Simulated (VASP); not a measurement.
## YSb in VASP 6.6.1, single-point calculation

INCAR

```
NSW = 0
NELM = 120
ISMEAR = 1
NBANDS = 15
LWAVE = .FALSE.
EDIFF = 1E-7
GGA = PE
ISYM = 3
ISIF = 2
LASPH = .TRUE.
IBRION = -1
ENCUT = 520
LCHARG = .FALSE.
PREC = Accurate
LREAL = .FALSE.
SIGMA = 0.1
```

KPOINTS

```
KPOINTS created by Atomic Simulation Environment
0
Gamma
6 6 6
0 0 0
```

POSCAR

```
Y  Sb
 1.0000000000000000
     0.0000000000000000    3.4980867034999998    3.4139874880000001
     3.4980867034999998    0.0000000000000000    3.4139874880000001
     3.4980867034999998    3.4980867034999998    0.0000000000000000
 Y   Sb
   1   1
Cartesian
  0.0000000000000000  0.0000000000000000  0.0000000000000000
  1.7490433517499997  1.7490433517499997  1.7069937439999998
```

The recommended PBE PAW datasets give the neutral cell 16 valence electrons.

Command

```
mpirun -np 1 vasp_std
```

OSZICAR

```
N       E                     dE             d eps       ncg     rms          rms(c)
DAV:   1     0.550558335061E+02    0.55056E+02   -0.68030E+03   900   0.915E+02
DAV:   2    -0.900269771878E+01   -0.64059E+02   -0.59886E+02  1210   0.184E+02
DAV:   3    -0.127965047744E+02   -0.37938E+01   -0.37477E+01  1407   0.346E+01
DAV:   4    -0.129647140068E+02   -0.16821E+00   -0.16808E+00  1225   0.692E+00
DAV:   5    -0.129664903224E+02   -0.17763E-02   -0.17762E-02  1355   0.757E-01
```

Standard output (part)

```
POSCAR found type information on POSCAR Y Sb
 POSCAR found :  2 types and       2 ions
 LDA part: xc-table for (Slater+PW92), standard interpolation
 POSCAR, INCAR and KPOINTS ok, starting setup
 WAVECAR not read
 entering main loop
|                     _     ____    _    _    _____     _                     |
|                    | |   | |_) | | |  | | | |  __    | |                    |
|                    |_|   |  _ <  | |  | | | | |_ |   |_|                    |
|                     _    | |_) | | |__| | | |__| |    _                     |
|     internal error in CHECK_FULL_KPOINTS: KPOINTS_FULL not properly         |
|     initialised                                                             |
|     If you are not a developer, you should not encounter this problem.      |
|     Please submit a bug report.                                             |
```

VASP stopped with an error.

The run took about 5.3 s on one core of a shared host (Intel Xeon 6975P-C) and held 0.2 GiB at most.
